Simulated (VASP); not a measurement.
VASP runs on MgI₂ (atoms displaced from the space group 164 structure) share one base input (PBE GGA, plane waves, VASP's PBE PAW potentials (set 64)) and change the settings named in each case.

### POSCAR
```
MgI2
1.0
  2.0818040000  -3.6589560000   0.0000000000
  2.0818040000   3.6589560000   0.0000000000
  0.0000000000   0.0000000000   6.9311230000
Mg I
1 2
direct
  0.0000000000   0.0000000000   0.0000000000
  0.3333330000   0.6666670000   0.2420000000
  0.6783050000   0.3449710000   0.7580000000
```

### INCAR
```
SYSTEM=MgI2
PREC=Accurate; ENCUT=400; LREAL=F
LASPH=T
EDIFF=1E-6; NELM=100; ALGO=Normal
LMAXMIX=4
ISMEAR=0; SIGMA=0.05
GGA=PE
ISIF=2
LWAVE=F; LCHARG=F
```

KPOINTS:
```
Automatic mesh
0
Gamma
6 6 3
0 0 0
```

POTCAR, in this order: Mg I (PBE.64 set). Program: vasp_std.

```csv
change,E(σ→0) (eV/atom),largest force (eV/Å)
base run,-2.5690,0.115
"ENCUT = 520, POTCAR Mg_pv I (PBE.64 set)",-2.5681,0.105
"ENCUT = 800, POTCAR Mg_sv I (PBE.64 set)",-2.5723,(withheld)
ENCUT = 520,-2.5691,0.115
ENCUT = 800,-2.5691,0.115
```

What belongs in the gaps?

- ENCUT = 800, POTCAR Mg_sv I (PBE.64 set), largest force (eV/Å): 0.103

Energies of different potentials or functionals have different zeros. Unless said otherwise, spin-orbit coupling is left out, though it shifts the bands of the heavy elements here.

Left out are runs that ran out of time, are held back, or changed the cell or the kind of run, fixed moments of cells without a moment, rows past the twelfth, gaps on odd meshes, pressures of charged cells and columns that move by less than the noise.

The compound is MgI2 in the 1T layered structure. The cell was not relaxed at this level, it is distorted from the ideal structure.
